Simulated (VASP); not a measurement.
Method: PBE GGA, VASP's PBE PAW potentials (set 64) (plane waves; VASP).

VASP input:

**POSCAR**
```
InAs
1
    0.0000000000     3.1251675787     3.1251675787
    3.1251675787     0.0000000000     3.1251675787
    3.1251675787     3.1251675787     0.0000000000
In As
1 1
Direct
  0.0000000000   0.0000000000   0.0000000000
  0.2500000000   0.2500000000   0.2500000000
```

**KPOINTS**
```
K-points
0
Gamma
 6 6 6
0 0 0
```

### INCAR
```
SYSTEM = InAs
PREC = Accurate; ENCUT = 520; LREAL = .False.
LASPH = .True.
EDIFF = 1E-6; NELM = 100; ALGO = Normal
LMAXMIX = 4
ISMEAR = 0; SIGMA = 0.05
GGA = PE
LWAVE = .True.; LCHARG = .False.
```

POTCAR, in this order: In_d As (PBE.64 set). Program: vasp_std.

Output

### OSZICAR
```
       N       E                     dE             d eps       ncg     rms          rms(c)
DAV:   1     0.112678878609E+03    0.11268E+03   -0.83161E+03   421   0.144E+03
DAV:   2     0.142772361173E+01   -0.11125E+03   -0.10744E+03   436   0.328E+02
DAV:   3    -0.767957054140E+01   -0.91073E+01   -0.90531E+01   536   0.957E+01
DAV:   4    -0.793512190549E+01   -0.25555E+00   -0.25531E+00   470   0.176E+01
DAV:   5    -0.794614005768E+01   -0.11018E-01   -0.11018E-01   595   0.340E+00    0.387E+00
DAV:   6    -0.771071740558E+01    0.23542E+00   -0.44733E-01   627   0.114E+01    0.217E+00
DAV:   7    -0.769340439977E+01    0.17313E-01   -0.12209E-01   572   0.312E+00    0.671E-01
DAV:   8    -0.769480320251E+01   -0.13988E-02   -0.11617E-02   491   0.151E+00    0.164E-01
DAV:   9    -0.769555049462E+01   -0.74729E-03   -0.13452E-03   496   0.460E-01    0.105E-01
DAV:  10    -0.769565380406E+01   -0.10331E-03   -0.14556E-04   539   0.138E-01    0.664E-02
DAV:  11    -0.769570183163E+01   -0.48028E-04   -0.13946E-04   456   0.113E-01    0.408E-02
DAV:  12    -0.769570291825E+01   -0.10866E-05   -0.69899E-06   476   0.245E-02    0.151E-02
DAV:  13    -0.769570312035E+01   -0.20210E-06   -0.13319E-06   372   0.804E-03
   1 F= -.76957031E+01 E0= -.76955246E+01  d E =-.357089E-03
```

OUTCAR:
```
------------------------ aborting loop because EDIFF is reached ----------------------------------------
  FORCE on cell =-STRESS in cart. coord.  units (eV):
  Direction    XX          YY          ZZ          XY          YZ          ZX
  --------------------------------------------------------------------------------------
  Total       -0.4946930     -0.4946930     -0.4946930      0.0000000      0.0000000     -0.0000000
  in kB      -12.9836392    -12.9836392    -12.9836392      0.0000000      0.0000000     -0.0000000
  external PRESSURE =     -12.9836392 kB  Pullay stress =       0.0000000 kB
  volume of cell :       61.04
      direct lattice vectors                 reciprocal lattice vectors
     0.000000000  3.125167579  3.125167579    -0.159991420  0.159991420  0.159991420
     3.125167579  0.000000000  3.125167579     0.159991420 -0.159991420  0.159991420
     3.125167579  3.125167579  0.000000000     0.159991420  0.159991420 -0.159991420
  FREE ENERGIE OF THE ION-ELECTRON SYSTEM (eV)
  ---------------------------------------------------
  free  energy   TOTEN  =        -7.6957031203 eV

  energy  without entropy=       -7.6953460316  energy(sigma->0) =       -7.69552458
```
(Selected blocks of OUTCAR.)

The compound is InAs in the zinc blende structure. The cell is held fixed and is not at its equilibrium volume for these settings: the negative pressure (-13 kB) means that it would shrink if relaxed.
